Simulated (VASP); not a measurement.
Calculation: PBEsol GGA, VASP's PBE PAW potentials (set 64) (plane waves; VASP). For the alloy's cell: Run with 520 eV cut-off, 13×13×4 Γ-centred mesh, tetrahedra with Blöchl corrections, potentials Zr_sv N C.

```
end member       E (eV/atom)  V (Å³/atom)  gap (eV)
---------------  -----------  -----------  --------
ZrC (rock salt)     -10.2863        12.75      0.00
ZrN (rock salt)     -10.7758        11.81      0.00
```

An ordered cell with a fraction 0.25 of the second end member relaxes to

```
CELL_PARAMETERS angstrom
      0.00000     2.32529     2.32529
      2.32529     0.00000     2.32529
      9.28945     9.28945     0.01170
ATOMIC_POSITIONS crystal
  Zr 0.00290 0.00290 0.99783
  Zr 0.99710 0.99710 0.25217
  Zr 0.99860 0.99860 0.50105
  Zr 0.00140 0.00140 0.74895
  N  0.50000 0.50000 0.12500
  C  0.50664 0.50664 0.37002
  C  0.50000 0.50000 0.62500
  C  0.49336 0.49336 0.87998
```

### Question
Estimate the mixing energy, the deviation from a linear volume and the gap.

### Answer
Its energy is -10.4376 eV/atom, so the mixing energy is -29 meV/atom. The volume of 12.55 Å³/atom lies +0.3 % from the linear mean. The cell is without a gap at this level.
